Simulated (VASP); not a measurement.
# H₂O₂: constrained molecular dynamics

H₂O₂, molecule in box, 4 atoms in the cell. PBE, constrained or biased molecular dynamics; PAW potentials O, H (PBE set).

Held coordinates: R 1 3.

## Input

INCAR:
```
PREC = Normal ; EDIFF = 1E-5
LREAL = F ; ALGO = Normal
NELMIN = 4 ; ISYM = 0
LWAVE = F ; LCHARG = F
IBRION = 0 ; ISIF = 2
TEBEG = 400 ; POTIM = 1.0
RANDOM_SEED = 942074 0 0 ; ENCUT = 400
ISMEAR = 0 ; SIGMA = 0.02
MDALGO = 2 ; SMASS = 0
LBLUEOUT = T ; NSW = 40
```

KPOINTS:
```
k-points
0
Gamma
  1 1 1
```

ICONST:
```
R 1 3 0
R 1 2 7
A 3 1 2 7
M 1 3 2 7
P 1 3 1 2 7
W 1 3 1.16 9 14 7
cX 1 7
X 3 7
T 3 1 2 4 7
```

POSCAR:
```
HO
1.0
    7.0000000000      0.0000000000      0.0000000000
    0.0000000000      8.5000000000      0.0000000000
    0.0000000000      0.0000000000      7.5000000000
O H
2 2
Direct
    0.4472214300      0.4402941100      0.5199133300
    0.5236642900      0.5943529400      0.5434199900
    0.5433928600      0.3772470600      0.5781533300
    0.5527785700      0.6227529400      0.4218466700
```

Commands:
```
cat potpaw_PBE.64/O/POTCAR potpaw_PBE.64/H/POTCAR > POTCAR
mpirun -np 1 vasp_gam > vasp.out
```

## Result

- Mean force dA/dxi (eV per unit): -0.76

The thermostat is set to 400 K; after its first fifth the run averages 422 K.

The constraints are off by 4.0e-06 at most, with SHAKETOL = 1e-05.

ICONST:
```
R 1 3 0
R 1 2 7
A 3 1 2 7
M 1 3 2 7
P 1 3 1 2 7
W 1 3 1.16 9 14 7
cX 1 7
X 3 7
T 3 1 2 4 7
```

REPORT:
```
MDALGO =   2
               SCALING =       0
                 CNEXP =     9.000   14.000
           EQUI_REGIME =      0
          SHAKEMAXITER =      1000
              SHAKETOL =   0.100000E-04
          SHAKETOLSOFT =   0.100000E-04
              SHAKESCA =    2.00000000
           RANDOM_SEED =            942074                0                0

   original number of atomic DOF:          9
   number of independent constraints:      1
   number of active DOF:                   8

========================================
         MD step No.       1
========================================

  Atomic velocities initialized by STEP_tb

  >Monit_coord
   mc> R          1.42555
   mc> A          1.76429
   mc> M          0.78012
   mc> P          0.67691
   mc> W          0.87578
   mc> cX         3.13055
   mc> X          0.54339
   mc> T          1.97905

  SHAKE converged in    9 steps

  >Const_coord
   cc> R    0.96498   0.96497 -0.395154E-05

  >Blue_moon
        lambda        |z|^(-1/2)    GkT           |z|^(-1/2)*(lambda+GkT)
   b_m>  0.982975E-01  0.970143E+00  0.285256E-13  0.953626E-01

  >Energies
[... 60 lines left out ...]
   mc> P          0.68539
   mc> W          0.87578
   mc> cX         3.29632
   mc> X          0.59927
   mc> T          2.12435

  SHAKE converged in   12 steps

  >Const_coord
   cc> R    0.96498   0.96498  0.360650E-05

  >Blue_moon
        lambda        |z|^(-1/2)    GkT           |z|^(-1/2)*(lambda+GkT)
   b_m> -0.720381E+00  0.970143E+00  0.294564E-13 -0.698873E+00

  >Energies
                    E_tot             E_pot             E_kin               EPS                ES
   e_b>   -0.17969490E+02   -0.18081984E+02    0.13357035E+00    0.22798214E-02   -0.18035482E-01

  >Temperature
               T_sim     T_inst
   tmprt>    400.000    387.503

  >Thermostat:
           s(n+1) sdot(n+1)      s(n)   sdot(n)        Qs
   s_b>  -0.05244   0.01247  -0.06540   0.01347   0.00495

           RANDOM_SEED =            942074               24                0
```

Limits: the run is only 0.04 ps long, so its averages are rough.

VASP 6.6.1 took 54 s on 1 core (Intel Xeon Platinum 8488C (Sapphire Rapids)), a shared host.
